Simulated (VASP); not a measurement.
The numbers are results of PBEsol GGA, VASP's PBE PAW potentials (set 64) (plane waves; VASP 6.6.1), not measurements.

Gaps are without spin-orbit coupling.

Order these relaxed crystals by band gap, smallest first: InGaP2, R3m (160); SiO2, P4_2/mnm (136); MgO, Fm-3m (225); SrBrF, P4/nmm (129).

InGaP2, R3m (160) (0.67 eV), MgO, Fm-3m (225) (4.66 eV), SrBrF, P4/nmm (129) (5.03 eV), SiO2, P4_2/mnm (136) (5.31 eV)
